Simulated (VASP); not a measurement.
A convergence study with VASP on LiBr (rock salt): a few settings are varied, all else stays as given below, so the limit is that of these other settings.

```
LiBr
1.0
    0.00000     2.75000     2.75000
    2.75000     0.00000     2.75000
    2.75000     2.75000     0.00000
Li Br
1 1
Direct
  0.00000   0.00000   0.00000
  0.50000   0.50000   0.50000
```

Level of theory: HSE06 screened hybrid, VASP's PBE PAW potentials (set 64) (plane waves; VASP 6.6.1). The last row used: 520 eV cut-off, 4×4×4 Γ-centred mesh, Gaussian smearing of 0.050 eV, potentials Li_sv Br.

Gaps are read on the run's mesh, which can miss a band edge.

```json
[
 {"setting": "ENCUT = 300, PRECFOCK = Fast", "E (eV/atom)": "-4.1221", "pressure (GPa)": "-2.62", "gap on the mesh (eV)": "6.600", "electronic steps": "19"},
 {"setting": "ENCUT = 400, PRECFOCK = Fast", "E (eV/atom)": "-3.8307", "pressure (GPa)": "-1.01", "gap on the mesh (eV)": "6.276", "electronic steps": "19"},
 {"setting": "ENCUT = 300, PRECFOCK = Normal", "E (eV/atom)": "-4.1264", "pressure (GPa)": "-2.62", "gap on the mesh (eV)": "6.600", "electronic steps": "19"},
 {"setting": "ENCUT = 400, PRECFOCK = Normal", "E (eV/atom)": "-3.8319", "pressure (GPa)": "-0.99", "gap on the mesh (eV)": "6.276", "electronic steps": "19"},
 {"setting": "ENCUT = 520, PRECFOCK = Normal", "E (eV/atom)": "-3.8052", "pressure (GPa)": "…", "gap on the mesh (eV)": "6.184", "electronic steps": "19"},
 {"setting": "ENCUT = 300, PRECFOCK = Accurate", "E (eV/atom)": "-4.1264", "pressure (GPa)": "-2.62", "gap on the mesh (eV)": "6.600", "electronic steps": "19"},
 {"setting": "ENCUT = 400, PRECFOCK = Accurate", "E (eV/atom)": "-3.8319", "pressure (GPa)": "-0.99", "gap on the mesh (eV)": "6.276", "electronic steps": "19"},
 {"setting": "ENCUT = 520, PRECFOCK = Accurate", "E (eV/atom)": "-3.8052", "pressure (GPa)": "…", "gap on the mesh (eV)": "6.184", "electronic steps": "19"}
]
```

Q: Complete the blanks.

A: 
- ENCUT = 520, PRECFOCK = Normal, pressure (GPa): -0.30
- ENCUT = 520, PRECFOCK = Accurate, pressure (GPa): -0.31

Left out are rungs that failed or repeat a setting and relaxations that didn't move; long series are thinned to 24 rows.

The compound is LiBr in the rock salt structure. The cell was not relaxed at this level.
